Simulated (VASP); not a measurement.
A convergence study with VASP on Sn (diamond): one setting is varied, all else stays as given below, so the limit is that of these other settings.

```xyz
2
Lattice="0.0000 3.2445 3.2445 3.2445 0.0000 3.2445 3.2445 3.2445 0.0000" Properties=species:S:1:pos:R:3 pbc="T T T"
Sn     0.0000     0.0000     0.0000
Sn     1.6222     1.6222     1.6222
```

These are PBEsol GGA, VASP's PBE PAW potentials (set 64) (plane waves; VASP) values and carry that method's errors. The tightest run used: 550 eV cut-off, 16×16×16 Γ-centred mesh, tetrahedra with Blöchl corrections, potentials Sn_d.

The settings run are 3×3×3 mesh; 4×4×4 mesh; 5×5×5 mesh; 6×6×6 mesh; 7×7×7 mesh; 8×8×8 mesh; 9×9×9 mesh; 10×10×10 mesh; 11×11×11 mesh; 12×12×12 mesh; 13×13×13 mesh; 14×14×14 mesh; 15×15×15 mesh; 16×16×16 mesh. From which on does the stress (every component) stay within 0.2 GPa of the tightest run?

From 5×5×5 mesh on: it is off by 0.12 there and by no more than 0.2 in any finer run, while 4×4×4 mesh is off by 0.44.
```tsv
setting	E (eV/atom)	pressure (GPa)	irreducible k-points	difference judged (GPa)
3×3×3 mesh	-3.9258	2.51	4	1.58
4×4×4 mesh	-4.1261	1.38	8	0.44
5×5×5 mesh	-4.1884	1.06	10	0.12
6×6×6 mesh	-4.2114	0.96	16	0.03
7×7×7 mesh	-4.2212	0.93	20	0.00
8×8×8 mesh	-4.2256	0.92	29	0.01
9×9×9 mesh	-4.2279	0.92	35	0.01
10×10×10 mesh	-4.2290	0.92	47	0.01
11×11×11 mesh	-4.2297	0.93	56	0.01
12×12×12 mesh	-4.2301	0.93	72	0.01
13×13×13 mesh	-4.2303	0.93	84	0.00
14×14×14 mesh	-4.2304	0.93	104	0.00
15×15×15 mesh	-4.2305	0.93	120	0.00
16×16×16 mesh	-4.2306	0.93	145	0.00
```

Left out are rungs that failed or repeat a setting and relaxations that didn't move; long series are thinned to 24 rows.

The compound is Sn in the diamond structure, grey tin, stable below 13 °C. The cell was not relaxed at this level.
